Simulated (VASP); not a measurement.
# LaScN2 (P3m1) in VASP: further runs

The runs below take LaScN2 through single point, with PBE.

All numbers are computed with VASP 6.6.1; they aren't measurements. Logs are shortened: lines on timing, memory, paths and dates and some standing lists are left out, and cuts for length are marked.

### 1 The cell of the first run

Symmetry: P3m1, No. 156, trigonal system. Conventional cell: a = 3.820 Å, b = 3.820 Å, c = 5.720 Å, α = 90.00°, β = 90.00°, γ = 120.00°. Sc (site symmetry 3m) has 4 N at 2.04 to 2.24 Å within 2.7 Å. Within 3.2 Å of La (site symmetry 3m) lie 5 N at 2.32 to 3.15 Å. N (site symmetry 3m) has 1 Sc at 2.04 Å and 3 La at 2.32 Å within 2.7 Å. Within 3.0 Å of N (site symmetry 3m) lie 3 Sc at 2.24 Å and 1 La at 2.57 Å.

### 2 Single point, PBE

INCAR reads:

```
ALGO     = Normal         # electronic algorithm
EDIFF    = 1E-6           # SCF threshold, eV
ENCUT    = 600            # plane-wave cutoff, eV
GGA      = PE             # functional
GGA_COMPAT= F            
ISIF     = 2              # what is computed and relaxed
ISMEAR   = 0              # smearing method
LASPH    = T              # aspherical terms in the spheres
LCHARG   = F              # write CHGCAR
LMAXMIX  = 6              # l up to which the mixer works
LREAL    = F              # projectors in reciprocal space
LWAVE    = F              # write WAVECAR
NBANDS   = 24             # bands
NELM     = 200            # most SCF steps
PREC     = Accurate       # precision mode
SIGMA    = 0.01           # smearing width, eV
```

KPOINTS reads:

```
k-points
0
Gamma
  6 6 4
```

POSCAR reads:

```
LaScN2
1.0
    3.8198637343      0.0000000000      0.0000000000
   -1.9099318672      3.3080990329      0.0000000000
    0.0000000000      0.0000000000      5.7195678437
Sc La N
1 1 2
Direct
    0.3333333333      0.6666666667     -0.0038927458
    0.6666666667      0.3333333333      0.4764946961
    0.3333333333      0.6666666667      0.3522729652
    0.6666666667      0.3333333333      0.9251250845
```

Potentials or basis: VASP PAW PBE potentials, release 64 (Sc_sv, La, N).

Started as:

```console
$ cat potpaw_PBE.64/Sc_sv/POTCAR potpaw_PBE.64/La/POTCAR potpaw_PBE.64/N/POTCAR > POTCAR
$ mpirun -np 1 vasp_std > vasp.out
```

OUTCAR:

```text
EDIFF = 1E-6
   ENCUT = 600
   GGA = PE
   ISIF = 2
   ISMEAR = 0
   LASPH = T
   LREAL = F
   NELM = 200
   PREC = Accurate

 ion  position               nearest neighbor table
   1  0.333  0.667  0.996-   3 2.04   4 2.24   4 2.24   4 2.24   2 3.52   2 3.52   2 3.52
   2  0.667  0.333  0.476-   3 2.32   3 2.32   3 2.32   4 2.57   1 3.52   1 3.52   1 3.52
   3  0.333  0.667  0.352-   1 2.04   2 2.32   2 2.32   2 2.32
   4  0.667  0.333  0.925-   1 2.24   1 2.24   1 2.24   2 2.57

  LATTYP: Found a hexagonal cell.
 ALAT       =     3.8198637343
 C/A-ratio  =     1.4973224810

  Lattice vectors:

 A1 = (   3.8198637343,   0.0000000000,   0.0000000000)
 A2 = (  -1.9099318672,   3.3080990329,   0.0000000000)
 A3 = (   0.0000000000,   0.0000000000,   5.7195678437)

Analysis of symmetry for initial positions (statically):
=====================================================================
 Subroutine PRICEL returns:
 Original cell was already a primitive cell.

 Routine SETGRP: Setting up the symmetry group for a
 hexagonal supercell.

 Subroutine GETGRP returns: Found  6 space group operations
 (whereof  6 operations were pure point group operations)
 out of a pool of 24 trial point group operations.

The static configuration has the point symmetry C_3v.

Analysis of symmetry for dynamics (positions and initial velocities):
=====================================================================
 Subroutine PRICEL returns:
 Original cell was already a primitive cell.

 Routine SETGRP: Setting up the symmetry group for a
 hexagonal supercell.

 Subroutine GETGRP returns: Found  6 space group operations
 (whereof  6 operations were pure point group operations)
 out of a pool of 24 trial point group operations.

The dynamic configuration has the point symmetry C_3v.

 Subroutine INISYM returns: Found  6 space group operations
 (whereof  6 operations are pure point group operations),
 and found     1 'primitive' translations

----------------------------------------------------------------------------------------

                                     Primitive cell

  volume of cell :      72.2752

  direct lattice vectors                    reciprocal lattice vectors
     3.819863734  0.000000000  0.000000000     0.261789443  0.151144205  0.000000000
    -1.909931867  3.308099033  0.000000000     0.000000000  0.302288411  0.000000000
     0.000000000  0.000000000  5.719567844     0.000000000  0.000000000  0.174838384

  length of vectors
     3.819863734  3.819863734  5.719567844     0.302288411  0.302288411  0.174838384

  position of ions in fractional coordinates (direct lattice)
     0.333333333  0.666666667  0.996107254
     0.666666667  0.333333333  0.476494696
     0.333333333  0.666666667  0.352272965
     0.666666667  0.333333333  0.925125085

  ion indices of the primitive-cell ions
   primitive index   ion index
                 1           1
                 2           2
                 3           3
                 4           4

----------------------------------------------------------------------------------------

 KPOINTS: k-points

Automatic generation of k-mesh.
 Grid dimensions read from file:
 generate k-points for:    6    6    4

 Generating k-lattice:

  Cartesian coordinates                     Fractional coordinates (reciprocal lattice)
     0.043631574  0.025190701  0.000000000     0.166666667  0.000000000  0.000000000
     0.000000000  0.050381402  0.000000000     0.000000000  0.166666667  0.000000000
     0.000000000  0.000000000  0.043709596     0.000000000  0.000000000  0.250000000

  Length of vectors
     0.050381402  0.050381402  0.043709596

  Shift w.r.t. Gamma in fractional coordinates (k-lattice)
     0.000000000  0.000000000  0.000000000

 Subroutine IBZKPT returns following result:
 ===========================================

 Found     24 irreducible k-points:

 Following reciprocal coordinates:
            Coordinates               Weight
  0.000000  0.000000  0.000000      1.000000
  0.166667 -0.000000  0.000000      6.000000
  0.333333 -0.000000  0.000000      6.000000
  0.500000 -0.000000  0.000000      3.000000
  0.166667  0.166667  0.000000      6.000000
  0.333333  0.166667  0.000000     12.000000
[... 16 lines left out ...]
  0.333333  0.166667  0.500000     12.000000
  0.333333  0.333333  0.500000      2.000000
   k-points           NKPTS =     24   k-points in BZ     NKDIM =     24   number of bands    NBANDS=     24
   number of dos      NEDOS =    301   number of ions     NIONS =      4
   total plane-waves  NPLWV =  49152
   dimension x,y,z NGX =    32 NGY =   32 NGZ =   48
   dimension x,y,z NGXF=    64 NGYF=   64 NGZF=   96
   ions per type =               1   1   2
   NGX,Y,Z   is equivalent  to a cutoff of  13.93, 13.93, 13.95 a.u.
   NGXF,Y,Z  is equivalent  to a cutoff of  27.85, 27.85, 27.90 a.u.
 SYSTEM =  unknown system
   PREC   = accura    normal or accurate (medium, high low for compatibility)
   ISTART =      0    job   : 0-new  1-cont  2-samecut
   ICHARG =      2    charge: 1-file 2-atom 10-const
   ISPIN  =      1    spin polarized calculation?
   LNONCOLLINEAR =      F non collinear calculations
   LSORBIT =      F    spin-orbit coupling
   LASPH  =      T    aspherical Exc in radial PAW
   ENCUT  =  600.0 eV  44.10 Ry    6.64 a.u.   7.63  7.63 11.42*2*pi/ulx,y,z
   NELM   =    200;   NELMIN=  2; NELMDL= -5     # of ELM steps
   EDIFF  = 0.1E-05   stopping-criterion for ELM
   LREAL  =      F    real-space projection
   EDIFFG = 0.1E-04   stopping-criterion for IOM
   NSW    =      0    number of steps for IOM
   IBRION =     -1    ionic relax: 0-MD 1-quasi-New 2-CG
   NFREE  =      0    steps in history (QN), initial steepest desc. (CG)
   ISIF   =      2    stress and relaxation
   ISYM   =      2    0-nonsym 1-usesym 2-fastsym
   POTIM  = 0.5000    time-step for ionic-motion
   TEBEG  =    0.0;   TEEND  =   0.0 temperature during run
   PSTRESS=    0.0 pullay stress
   NELECT =      32.0000    total number of electrons
   NUPDOWN=      -1.0000    fix difference up-down
   EMIN   =  10.00;   EMAX   =-10.00  energy-range for DOS
   EFERMI =   0.00;   METHOD = LEGACY
   ISMEAR =     0;   SIGMA  =   0.01  broadening in eV -4-tet -1-fermi 0-gaus
   EFERMI_NEDOS =   21; number of points for ismear=-14 and -15
   IALGO  =     38    algorithm
   IMIX   =      4    mixing-type and parameters
     AMIX     =   0.40;   BMIX     =  1.00
     AMIX_MAG =   1.60;   BMIX_MAG =  1.00
  volume/ion in A,a.u.               =      18.07       121.93
  Fermi-wavevector in a.u.,A,eV,Ry     =   1.247752  2.357909 21.182709  1.556885
  Thomas-Fermi vector in A             =   2.381870
   LORBIT       =      0    0 simple, 1 ext, 2 COOP (PROOUT), +10 PAW based schemes
   GGA     = PE    functional components
   LHFCALC =     F    Hartree Fock is set to
   AEXX    =    0.0000 exact exchange contribution
   IVDW    =     0    specifies the selected vdW correction
   LEPSILON=     F    determine dielectric tensor
   LRPA    =     F    only Hartree local field effects (RPA)
 non-spin polarized calculation
 Gauss-broadening in eV      SIGMA  =   0.01
  energy-cutoff  :      600.00
  volume of cell :       72.28
 maximum number of plane-waves:      2441
 NGX is ok and might be reduce to    32
   NGX = 15   NGY = 15   NGZ = 23

 number of electron      32.0000000 magnetization

 Free energy of the ion-electron system (eV)
  ---------------------------------------------------
  ext. energy  EPLUGINS =         0.00000000
  ---------------------------------------------------
  free energy    TOTEN  =       -33.42366838 eV

  energy without entropy =      -33.42366838  energy(sigma->0) =      -33.42366838

 E-fermi :   4.7740     XC(G=0):  -9.9721

 val. band max:        4.6808881127   @ k =   0.5000  -0.0000   0.0000
 cond. band min:       6.6847940631   @ k =   0.0000   0.0000   0.0000
 fundamental gap:      2.0039059504
 Fermi energy:         4.7739681673

 k-point     1 :       0.0000    0.0000    0.0000
  band No.  band energies     occupation
      1     -43.0050      2.00000
      2     -25.6744      2.00000
      3     -21.7921      2.00000
      4     -21.5820      2.00000
      5     -21.5820      2.00000
      6     -10.0409      2.00000
[... 16 lines left out ...]
     23       9.4469      0.00000
     24       9.6104      0.00000

 k-point     2 :       0.1667   -0.0000    0.0000
  band No.  band energies     occupation
      1     -43.0034      2.00000
      2     -25.6352      2.00000
      3     -21.7893      2.00000
      4     -21.6072      2.00000
      5     -21.5874      2.00000
      6     -10.2536      2.00000
[... 16 lines left out ...]
     23       9.5810      0.00000
     24       9.5921      0.00000

 k-point     3 :       0.3333   -0.0000    0.0000
  band No.  band energies     occupation
      1     -43.0002      2.00000
      2     -25.5552      2.00000
      3     -21.7837      2.00000
      4     -21.6573      2.00000
      5     -21.5983      2.00000
      6     -11.0235      2.00000
[... 16 lines left out ...]
     23       9.4841      0.00000
     24       9.5624      0.00000

 k-point     4 :       0.5000   -0.0000    0.0000
  band No.  band energies     occupation
      1     -42.9986      2.00000
      2     -25.5142      2.00000
      3     -21.7807      2.00000
      4     -21.6822      2.00000
      5     -21.6037      2.00000
      6     -11.3782      2.00000
[... 16 lines left out ...]
     23       9.4836      0.00000
     24       9.5220      0.00000

 k-point     5 :       0.1667    0.1667    0.0000
  band No.  band energies     occupation
      1     -43.0010      2.00000
      2     -25.5755      2.00000
      3     -21.7851      2.00000
      4     -21.6407      2.00000
      5     -21.5998      2.00000
      6     -10.7886      2.00000
[... 451 lines left out ...]
 k-point    22 :       0.1667    0.1667    0.5000
  band No.  band energies     occupation
      1     -43.0010      2.00000
      2     -25.5760      2.00000
      3     -21.7820      2.00000
      4     -21.6422      2.00000
      5     -21.5997      2.00000
      6     -10.7861      2.00000
[... 16 lines left out ...]
     23       9.6284      0.00000
     24       9.7797      0.00000

 k-point    23 :       0.3333    0.1667    0.5000
  band No.  band energies     occupation
      1     -42.9985      2.00000
      2     -25.5134      2.00000
      3     -21.7815      2.00000
      4     -21.6736      2.00000
      5     -21.6149      2.00000
      6     -11.2402      2.00000
[... 16 lines left out ...]
     23       9.4501      0.00000
     24       9.6009      0.00000

 k-point    24 :       0.3333    0.3333    0.5000
  band No.  band energies     occupation
      1     -42.9977      2.00000
      2     -25.4922      2.00000
      3     -21.7813      2.00000
      4     -21.6697      2.00000
      5     -21.6345      2.00000
      6     -11.2715      2.00000
[... 16 lines left out ...]
     23       9.3896      0.00000
     24       9.5720      0.00000

------------------------ aborting loop because EDIFF is reached ----------------------------------------

  FORCE on cell =-STRESS in cart. coord.  units (eV):
  Direction    XX          YY          ZZ          XY          YZ          ZX
  --------------------------------------------------------------------------------------
  -------------------------------------------------------------------------------------
  Total        0.4033766      0.4033766      0.3773692     -0.0000000      0.0000000     -0.0000000
  in kB        8.9419394      8.9419394      8.3654140     -0.0000000      0.0000000     -0.0000000
  external PRESSURE =       8.7497642 kB  Pullay stress =       0.0000000 kB

 VOLUME and BASIS-vectors are now :
 -----------------------------------------------------------------------------
  energy-cutoff  :      600.00
  volume of cell :       72.28
      direct lattice vectors                 reciprocal lattice vectors
     3.819863734  0.000000000  0.000000000     0.261789443  0.151144205  0.000000000
    -1.909931867  3.308099033  0.000000000     0.000000000  0.302288411  0.000000000
     0.000000000  0.000000000  5.719567844     0.000000000  0.000000000  0.174838384

 POSITION                                       TOTAL-FORCE (eV/Angst)
 -----------------------------------------------------------------------------------
     -0.00000      2.20540      5.69730         0.000000     -0.000000     -0.118697
      1.90993      1.10270      2.72534         0.000000     -0.000000      0.038096
     -0.00000      2.20540      2.01485        -0.000000     -0.000000      0.125310
      1.90993      1.10270      5.29132        -0.000000      0.000000     -0.044709
 -----------------------------------------------------------------------------------
    total drift:                               -0.000000      0.000000     -0.000806

  FREE ENERGIE OF THE ION-ELECTRON SYSTEM (eV)
  ---------------------------------------------------
  free  energy   TOTEN  =       -33.4236683753 eV

  energy  without entropy=      -33.4236683753  energy(sigma->0) =      -33.42366838
```

Run time: 31 s. Hardware: 1 thread of Intel Xeon 6975P-C (Granite Rapids), shared host; peak memory 0.26 GiB.

What came out:

* Free energy: -33.4237 eV
* Pressure: 0.9 GPa
* Largest force: 0.125 eV/Å
* Band gap on the k mesh: 2.00 eV (least direct gap 2.33 eV)

Forces on the atoms (eV/Å):
```
Sc   0.000  0.000 -0.119
La   0.000  0.000  0.038
N    0.000  0.000  0.125
N    0.000  0.000 -0.045
```

Caveat: spin-orbit coupling is left out, which moves the levels of the heavy elements. A k mesh can miss the band edges.

### 3 Single point, PBE

INCAR reads:

```
SYSTEM = LaScN2
PREC     = Accurate       ! precision mode
ENCUT    = 600            ! plane-wave cutoff, eV
EDIFF    = 1E-6           ! SCF threshold, eV
ISMEAR   = 0              ! smearing method
SIGMA    = 0.01           ! smearing width, eV
LREAL    = .FALSE.        ! projectors in reciprocal space
LASPH    = .TRUE.         ! aspherical terms in the spheres
NELM     = 200            ! most SCF steps
ALGO     = Normal         ! electronic algorithm
ISIF     = 2              ! what is computed and relaxed
LWAVE    = .FALSE.        ! write WAVECAR
LCHARG   = .FALSE.        ! write CHGCAR
GGA      = PE             ! functional
NBANDS   = 24             ! bands
GGA_COMPAT= .FALSE.      
LMAXMIX  = 6              ! l up to which the mixer works
```

KPOINTS reads:

```
Automatic mesh
0
G
  6 6 4
  0 0 0
```

POSCAR is that of step 2.

Potentials or basis: VASP PAW PBE potentials, release 64 (Sc_sv, La, N).

Started as:

```console
$ cat potpaw_PBE.64/Sc_sv/POTCAR potpaw_PBE.64/La/POTCAR potpaw_PBE.64/N/POTCAR > POTCAR
$ mpirun -np 1 vasp_std > vasp.out
```

OUTCAR:

```text
SYSTEM = LaScN2
   PREC = Accurate
   ENCUT = 600
   EDIFF = 1E-6
   ISMEAR = 0
   LREAL = .FALSE.
   LASPH = .TRUE.
   NELM = 200
   ISIF = 2
   GGA = PE

 ion  position               nearest neighbor table
   1  0.333  0.667  0.996-   3 2.04   4 2.24   4 2.24   4 2.24   2 3.52   2 3.52   2 3.52
   2  0.667  0.333  0.476-   3 2.32   3 2.32   3 2.32   4 2.57   1 3.52   1 3.52   1 3.52
   3  0.333  0.667  0.352-   1 2.04   2 2.32   2 2.32   2 2.32
   4  0.667  0.333  0.925-   1 2.24   1 2.24   1 2.24   2 2.57

  LATTYP: Found a hexagonal cell.
 ALAT       =     3.8198637343
[... 845 lines left out ...]
  --------------------------------------------------------------------------------------
  -------------------------------------------------------------------------------------
  Total        0.4033766      0.4033766      0.3773692     -0.0000000      0.0000000     -0.0000000
  in kB        8.9419394      8.9419394      8.3654140     -0.0000000      0.0000000     -0.0000000
  external PRESSURE =       8.7497642 kB  Pullay stress =       0.0000000 kB

 VOLUME and BASIS-vectors are now :
 -----------------------------------------------------------------------------
  energy-cutoff  :      600.00
  volume of cell :       72.28
      direct lattice vectors                 reciprocal lattice vectors
     3.819863734  0.000000000  0.000000000     0.261789443  0.151144205  0.000000000
    -1.909931867  3.308099033  0.000000000     0.000000000  0.302288411  0.000000000
     0.000000000  0.000000000  5.719567844     0.000000000  0.000000000  0.174838384

 POSITION                                       TOTAL-FORCE (eV/Angst)
 -----------------------------------------------------------------------------------
     -0.00000      2.20540      5.69730         0.000000     -0.000000     -0.118697
      1.90993      1.10270      2.72534         0.000000     -0.000000      0.038096
     -0.00000      2.20540      2.01485        -0.000000     -0.000000      0.125310
      1.90993      1.10270      5.29132        -0.000000      0.000000     -0.044709
 -----------------------------------------------------------------------------------
    total drift:                               -0.000000      0.000000     -0.000806

  FREE ENERGIE OF THE ION-ELECTRON SYSTEM (eV)
  ---------------------------------------------------
  free  energy   TOTEN  =       -33.4236683753 eV

  energy  without entropy=      -33.4236683753  energy(sigma->0) =      -33.42366838
```

Wall time 31 s (1 thread of Intel Xeon 6975P-C (Granite Rapids), shared host); peak memory 0.26 GiB.

What came out:

```
Free energy            : -33.4237 eV
Pressure               : 0.9 GPa
Largest force          : 0.125 eV/Å
Band gap on the k mesh : 2.00 eV (least direct gap 2.33 eV)
```

Forces in eV/Å, atoms in the order of the input:
```
Sc   0.000  0.000 -0.119
La   0.000  0.000  0.038
N    0.000  0.000  0.125
N    0.000  0.000 -0.045
```

Caveat: spin-orbit coupling is left out, which moves the levels of the heavy elements.
